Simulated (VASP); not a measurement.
Given:

```cif
data_ClLi
_chemical_formula_sum 'Li1 Cl1'
_space_group_name_H-M_alt 'P 1'
_space_group_IT_number 1
_cell_length_a 3.60031
_cell_length_b 3.60031
_cell_length_c 3.60031
_cell_angle_alpha 60.000
_cell_angle_beta 60.000
_cell_angle_gamma 60.000
loop_
_space_group_symop_operation_xyz
  'x, y, z'
loop_
_atom_site_label
_atom_site_type_symbol
_atom_site_fract_x
_atom_site_fract_y
_atom_site_fract_z
_atom_site_occupancy
Li1 Li 0.00000 0.00000 0.00000 1
Cl1 Cl 0.50000 0.50000 0.50000 1
```

All values below come from r2SCAN meta-GGA, VASP's PBE PAW potentials (set 64) (plane waves; VASP). Settings: 600 eV cut-off, 8×8×8 Γ-centred mesh, Gaussian smearing of 0.050 eV, potentials Li_sv Cl.

Each relaxation starts from this cell; other phases were not tried.

Problem. The cell is relaxed at 5 GPa. What happens?

Solution. The volume per atom goes from 16.50 to 14.82 Å³ (-10.2 %), and the conventional cubic cell (the given cell is the primitive one) becomes a = b = c = 4.9122 Å, α = β = γ = 90.00°, space group Fm-3m. The gap on the mesh goes from 7.44 to 7.68 eV.

Problem. The cell is relaxed at 10 GPa. What happens?

Solution. The volume per atom goes from 16.50 to 13.70 Å³ (-17.0 %), and the conventional cubic cell becomes a = b = c = 4.786 Å, α = β = γ = 90.00°, space group Fm-3m. The gap on the mesh goes from 7.44 to 7.76 eV.

Failed runs are left out, and for metals the shear rows, which the mesh's noise covers.

The compound is LiCl in the rock salt structure.
